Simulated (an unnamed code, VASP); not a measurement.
# SnI2 (1T-SnI2, 1 layer) in two plane-wave programs

Aim: how closely do two programs agree when they are given the same cell, functional and k mesh? Of the first pair: The structure shown is the start of the unnamed-code relaxation below; VASP solves that cell, so the two are compared at the walk's first step.

Calculated with the unnamed code; plane waves, with VASP 6.6.1 beside it; PBE.

## 1. Starting point

The cell holds 3 atoms: 2 I and 1 Sn. Cell: a = 4.590 Å, b = 4.590 Å, c = 18.789 Å, α = 90.0°, β = 90.0°, γ = 120.0°. Vacuum lies along c.

## 2. The unnamed code: relaxation, PBE

The unnamed code runs on its default PAW (the set named soft_2) files.

The two programs are compared at the cell with which this relaxation starts, whose forces are those of its first step.

The input, input.yaml:

```yaml
crystal:
  lattice:
    - [4.59, 0.0, 0.0]
    - [-2.295, 3.9750566034, 0.0]
    - [0.0, 0.0, 18.788854382]
  atoms:
    - { symbol: I, position: [0.6666666667, 0.3333333333, 0.4523958634] }
    - { symbol: Sn, position: [0.0, 0.0, 0.5] }
    - { symbol: I, position: [0.3333333333, 0.6666666667, 0.5476041366] }
kpoints:
  mp_grid: { grid: [6, 6, 1] }
hamiltonian:
  xc: pbe
scf:
  occupations: { method: fermi_dirac, width: 0.05 }
  convergence: { dr2_threshold: 1.0e-08 }
efield:
  axis: 3
  dipole_correction: true
  ramp_position: 0.97
  ramp_width: 0.04
relax:
  f_tol: 0.01
  cell: { fix: [c, alpha, beta] }
output:
  write_potential: true
  write_density: true
  volumetric_format: npy
```

On the command line:

```console
$ dft run input.yaml --threads 4 --pin off --max-ram 8192MiB --backend cpu --events-out ev --progress --plain --runs-dir out
```

Numbers of over 12 decimals in the logs are rounded to 6 here.

The log of the run:

```text
Warning: relax.cell: scf.convergence.dr2_threshold = 1e-8 eV is looser than the 3e-10 eV advised for a relaxation that steers and ends on the stress (1e-10 eV for each atom of the cell: 3). What an SCF threshold leaves in a stress goes as its square root, and in the free energy as the threshold itself, and one threshold admits the most on a small cell: [figures from the program's tests cut] Set scf.convergence.dr2_threshold to 3e-10 eV or tighter. The threshold is an SCF's pass mark: one that does not reach it within its budget of iterations ends unconverged, or closes short of it on a stop that the run arms, and scf.convergence.dr2_threshold's page says what that costs each kind of run
Engine: dft, aarch64-unknown-linux-gnu
Pseudopotentials: kind: paw
Pseudopotential: I, paw, valence charge 17, recommended cutoff 420 eV (normal), I.paw
Pseudopotential: Sn, paw, valence charge 14, recommended cutoff 420 eV (normal), Sn.paw
Functional definition: PBE
  parameter kappa = 0.804
  parameter beta = 0.066725
  exchange = pbe_x(kappa = kappa, mu = beta*pi^2/3)
  correlation = pbe_c(beta = beta)
Crystal: 3 atoms, lattice volume = 342.812 Å³
Basis set: ecut = 420 eV, 6741 PW (Γ), exchange–correlation on 64×64×256 points (8 copies of the dense FFT grid, shifted against one another)
Bands: 29, of which v1, the nominal top of the filled ones, is band 24 counted from 1 (23 counted from 0)
Symmetry: 6 space group operations
k-points: 7 of 36 (time reversal used)
Non-local potential: I, projectors of the file, l = 0: 2, l = 1: 2, l = 2: 2, l = 3: 2
Non-local potential: Sn, projectors of the file, l = 0: 2, l = 1: 2, l = 2: 2, l = 3: 2
PAW form: soft (Blöchl's): semilocal exchange-correlation on the pseudo side does not see the compensation charge
PAW one-centre angular grid: I, 590 points (default); XC on 64 Gauss nodes
PAW one-centre angular grid: Sn, 590 points (default); XC on 64 Gauss nodes
Initial density: superposition of atomic densities (neutral atoms: chi_scale 0, normalization atom), corrected by the library's trained network
Initial wavefunctions: pseudopotential atomic-orbital guess
Functional: x = pbe(κ = 0.804, μ = 0.219515), c = pbe(β = 0.066725)
SCF iter   1: F=—  HF=-21047.907176 eV  |F-HF|=—  |Δ(HF+E_count)|=         —  Δρ=1.56e-3  dr2=6.43e-3  ethr=1.77e-3  p=0.000 e·Å  D=3.57e-5 V/Å  ΔV_dip=-0.00 eV  dr2_dipole=1.31e-7  V_vac-E_F(+/−)=3.66/3.67 eV  ⟨swp⟩=10.3  Hψ=1167  notcnv=0
efield: sawtooth ramp at fractional position 0.9700 (set: `efield.ramp_position`, or a place that a band, a saddle search or an elastic batch's reference lends), width 0.0400; the density the first Hamiltonian is built on has a dipole p = 0.000 e·Å; the dipole correction subtracts the counter field D = 3.57e-5 V/Å, which shifts the + side's vacuum level by -0.00 eV against the − side's; the planar-averaged density in the ramp window peaks in size at 1.1e-5 e/Å³
preconditioner: auto → Resta (q_TF=auto, 1.966 Å⁻¹)  ε∞=1.7  [insulator: Δε(μ)=0.961 eV  Ē_g=9.858 eV  σ=0.050 eV  W_gap=1.00  n_scr=52 (ndim 8)  ℏωp=8.5 eV  f_vac=0.709  D(μ)=0.00/eV (n_scr^D=0)  ε∞_Penn≈1.7  vacuum switching on, ρ_ref=7.0e-3 e/Å³]
SCF iter   2: F=—  HF=-21047.907928 eV  |F-HF|=—  |Δ(HF+E_count)|=   7.52e-4  Δρ=8.53e-4  dr2=1.78e-3  ethr=1.34e-5  p=-0.000 e·Å  D=-8.07e-5 V/Å  ΔV_dip=0.00 eV  dr2_dipole=3.43e-7  V_vac-E_F(+/−)=3.67/3.66 eV  ⟨swp⟩=2.0  Hψ=460  notcnv=0  defer=2
SCF iter   3: F=—  HF=-21047.909367 eV  |F-HF|=—  |Δ(HF+E_count)|=   1.44e-3  Δρ=2.94e-4  dr2=4.24e-4  ethr=3.71e-6  p=0.001 e·Å  D=2.90e-4 V/Å  ΔV_dip=-0.01 eV  dr2_dipole=3.66e-6  V_vac-E_F(+/−)=3.65/3.65 eV  ⟨swp⟩=3.0  Hψ=411  notcnv=0  defer=2
SCF iter   4: F=—  HF=-21047.909449 eV  |F-HF|=—  |Δ(HF+E_count)|=   8.14e-5  Δρ=9.40e-5  dr2=4.56e-5  ethr=8.83e-7  p=-0.001 e·Å  D=-3.00e-4 V/Å  ΔV_dip=0.01 eV  dr2_dipole=4.83e-6  V_vac-E_F(+/−)=3.66/3.65 eV  ⟨swp⟩=3.6  Hψ=460  notcnv=0  defer=2
SCF iter   5: F=—  HF=-21047.909443 eV  |F-HF|=—  |Δ(HF+E_count)|=   6.18e-6  Δρ=5.63e-5  dr2=4.08e-5  ethr=9.49e-8  p=0.001 e·Å  D=3.95e-4 V/Å  ΔV_dip=-0.01 eV  dr2_dipole=7.13e-6  V_vac-E_F(+/−)=3.65/3.66 eV  ⟨swp⟩=3.1  Hψ=450  notcnv=0  defer=2
SCF iter   6: F=—  HF=-21047.909431 eV  |F-HF|=—  |Δ(HF+E_count)|=   1.18e-5  Δρ=2.64e-5  dr2=2.56e-6  ethr=8.51e-8  p=-0.000 e·Å  D=-1.94e-5 V/Å  ΔV_dip=0.00 eV  dr2_dipole=4.77e-8  V_vac-E_F(+/−)=3.66/3.66 eV  ⟨swp⟩=2.0  Hψ=228  notcnv=0  defer=2
[...]
relax step   9: F+E_penalty+E_count = -21051.62017648 eV  Δ(F+E_penalty+E_count) = -8.431e-5 eV  max|allowed force component| = 1.799e-3 eV/Å  Δτ_max = 0.0032 Å  P = -0.000 GPa  Ω = 341.489 Å³  energy of the carried Pulay correction = +9.280e-5 eV  fix = [c, alpha, beta]  reactions: c +0.002 GPa  (6 SCF iters, accepted)
Initial wavefunctions: pseudopotential atomic-orbital guess (no wavefunctions were taken with the density)
iter 1 solved again at ethr=1.84e-6 eV; its pass at ethr=3.10e-3 eV (dr2=8.85e-4 eV) is discarded
SCF iter   1: F=—  HF=-21051.620053 eV  |F-HF|=—  |Δ(HF+E_count)|=         —  Δρ=5.74e-6  dr2=5.68e-8  ethr=1.84e-6  p=0.000 e·Å  D=5.25e-6 V/Å  ΔV_dip=-0.00 eV  dr2_dipole=4.06e-10  V_vac-E_F(+/−)=4.94/4.94 eV  ⟨swp⟩=3.0  Hψ=1575  notcnv=0
efield: sawtooth ramp at fractional position 0.9700 (set: `efield.ramp_position`, or a place that a band, a saddle search or an elastic batch's reference lends), width 0.0400; the density the first Hamiltonian is built on has a dipole p = 0.000 e·Å; the dipole correction subtracts the counter field D = 5.25e-6 V/Å, which shifts the + side's vacuum level by -0.00 eV against the − side's; the planar-averaged density in the ramp window peaks in size at 7.3e-6 e/Å³
eigensolver tolerance schedule: the retry pair's looser diagonalisation over-reported the residual by 15586.61 of it (diagonalisation noise at an unbounded share of the residual, at the tolerance the schedule requests for it); recorded, not acted on — ethr = c·dr2/N_el stays at c = 1.0e-1
preconditioner: auto → Resta (q_TF=auto, 1.967 Å⁻¹)  ε∞=2.0  [insulator: Δε(μ)=2.069 eV  Ē_g=8.726 eV  σ=0.050 eV  W_gap=1.00  n_scr=52 (ndim 8)  ℏωp=8.5 eV  f_vac=0.625  D(μ)=0.00/eV (n_scr^D=0)  ε∞_Penn≈2.0  vacuum switching on, ρ_ref=5.5e-3 e/Å³]
SCF iter   2: F=—  HF=-21051.620142 eV  |F-HF|=—  |Δ(HF+E_count)|=   8.93e-5  Δρ=4.67e-6  dr2=3.97e-8  ethr=1.18e-10  p=0.000 e·Å  D=1.07e-5 V/Å  ΔV_dip=-0.00 eV  dr2_dipole=7.05e-10  V_vac-E_F(+/−)=4.94/4.94 eV  ⟨swp⟩=3.7  Hψ=477  notcnv=0
SCF iter   3: F=—  HF=-21051.620142 eV  |F-HF|=—  |Δ(HF+E_count)|=   2.04e-8  Δρ=2.73e-6  dr2=1.15e-8  ethr=8.28e-11  p=0.000 e·Å  D=7.11e-6 V/Å  ΔV_dip=-0.00 eV  dr2_dipole=1.44e-11  V_vac-E_F(+/−)=4.94/4.94 eV  ⟨swp⟩=2.0  Hψ=241  notcnv=0
SCF iter   4: F=-21051.620142 eV  HF=-21051.620142 eV  |F-HF|=7.96e-9  |Δ(HF+E_count)|=   4.51e-9  Δρ=1.65e-6  dr2=6.36e-9  ethr=2.08e-11  p=0.000 e·Å  D=1.09e-5 V/Å  ΔV_dip=-0.00 eV  dr2_dipole=8.11e-10  V_vac-E_F(+/−)=4.94/4.94 eV  ⟨swp⟩=12.6  Hψ=1393  notcnv=0
SCF 10 converged in 4 iterations: F = -21051.620142 eV  dr2 = 6.36e-9
relax step  10: F+E_penalty+E_count = -21051.62014191 eV  Δ(F+E_penalty+E_count) = +3.457e-5 eV  max|allowed force component| = 1.812e-3 eV/Å  Δτ_max = 0.0000 Å  P = -0.005 GPa  Ω = 341.489 Å³  fix = [c, alpha, beta]  reactions: c -0.003 GPa  stress off target by 6.21e-3 GPa on what of the cell is left free  SCF on the basis re-selected at this cell (its energy is not comparable with the rows above)  (4 SCF iters)
basis re-selected at this cell: Δ(F+E_penalty+E_count) = +3.457e-5 eV, ΔP = -0.005 GPa vs the last step (what re-selecting the basis moved, of the pressure what is left beyond the Pulay correction that the steps carried, after the strain that the cell walked since its last selection, with what the two solves' SCF thresholds leave and, on support functions, any second-order correction that the steps lacked; it is no m [...]
WARN: The output density's exchange-correlation potential varies sharply where the density is thin. Do not read a vacuum level from v_tot or v_xc, or from such a field of the output density. On a cell that repeats whose density bears no net charge and no dipole along the vacuum's axis use v_es (v_loc + v_h of the components); under efield.dipole_correction with no amplitude use v_es + v_field, which holds any externa [...]
SCF converged after 4 iterations
Free energy (F): -21051.620142 eV
Harris-Foulkes:  -21051.620142 eV  (|F-HF|=7.96e-9)
Internal energy: -21051.620142 eV  (E = F + TS)
E sigma→0 (E₀):  -21051.620142 eV
Fermi energy:    -0.955271 eV
Dipole field:    D = -0.000018 V/Å  (p = -0.000035 e·Å, saw-weighted, corrected)
Work function:   Φ+ = 4.9418 eV   Φ− = 4.9414 eV
Levels:          The Fermi level and band energies are counted from a zero that moves with the ramp; work functions are not
--- Per-component energies (eV) ---
  E_band       = -1262.291474
  E_kinetic    = 560.165620
  E_local      = -22728.974327  (includes V_loc(G=0)·N_el)
  E_nonlocal   = -215.225965
  E_hartree    = 11326.499406
  E_xc         = -638.473075
  E_vxc        = -352.152867  (∫ρ·V_xc dr)
  E_paw        = -13763.147440  (= ΣΔE_a)
  E_vpaw       = -1179.099876  (= ΣTr[D̂ρ^β])
  E_aug_tail   = -0.000027  (compensation charges beyond the density's cutoff)
  E_efield     = 0.000000  (sawtooth field / dipole correction)
  E_vefield    = 0.000166  (∫n·V_field dr)
  E_ewald      = 4407.535665
  E_smearing   = -0.000000  (= −TS)
  E_closure    = -0.000000  (closes the sum)
  Σ components = -21051.620142   (vs F -21051.620142, Δ=0.00e0)
--- Forces (eV/Å), atoms counted from 1 ---
  atom   1  I     -0.00000000     0.00000000     0.00181104
  atom   2  Sn    -0.00000000     0.00000000    -0.00005597
  atom   3  I      0.00000000    -0.00000000    -0.00175688
  max |Σ_I F_I| component: 1.81e-6 eV/Å
--- Stress (GPa, compression-positive) ---
       -0.006214       0.000000       0.000000
        0.000000      -0.006214      -0.000000
        0.000000      -0.000000      -0.003163
  P = ⅓ Tr σ = -0.0052 GPa (-0.052 kbar)
--- Band table (eV; the first three rows and the last of 7) ---
  k-point 0: bands = [... 20 lower, -3.1762, -3.0001, -3.0001, -2.4191, 0.0171, 0.8876, 0.8876, 3.3504, ... 1 higher]
  k-point 1: bands = [... 20 lower, -3.5043, -3.3028, -2.9479, -2.0583, 0.5018, 1.0699, 1.1315, 3.6622, ... 1 higher]
  k-point 2: bands = [... 20 lower, -3.9051, -3.2359, -3.0344, -2.3531, 0.7575, 1.4735, 1.7385, 3.4698, ... 1 higher]
  k-point 6: bands = [... 20 lower, -4.5412, -3.2934, -3.2934, -2.1306, 1.5074, 1.5074, 1.9847, 4.7601, ... 1 higher]
--- Relaxed structure (9 steps of the walk, 9 accepted, 1 SCFs on fresh bases) ---
  F+E_penalty+E_count = -21051.62014191 eV   max|allowed force component| = 1.812e-3 eV/Å   (the final SCF, on the basis selected at the relaxed cell)
  cell:  # Å, volume = 341.4893 Å³
    - [4.581135, -3.280698140278792e-19, 0]
    - [-2.290568, 3.967379, 0]
    - [0, 0, 18.788854382]
  atoms:
    - { symbol: I, position: [0.666667, 0.333333, 0.401924] }
    - { symbol: Sn, position: [0, 0, 0.500000] }
    - { symbol: I, position: [0.333333, 0.666667, 0.598076] }
```

Elapsed: 18 s, on 4 threads of Arm Neoverse V1, shared host; peak memory 0.62 GiB.

In the SCF lines HF is the Harris–Foulkes energy and dr2 the Hartree energy of the density residual, in eV; the loop may stop once dr2 is under the threshold and the program's other checks hold. Hψ counts applications of the Hamiltonian.

[end of part 1 of 2]

[Lines on the potential files, build, host, timing and source positions are cut from VASP's logs without a mark.]

[Logs are printed without paths, hosts, clocks, repeated set-up lines and the standing remarks that a program may print on its own settings, such as how far it seeks lower states.]

[Hosts, paths, dates, database ids (printed as entryN), source tags and the programs' standing remarks are cut or masked in the printed files.]

[VASP runs that did not converge can be left out without a line of their own.]
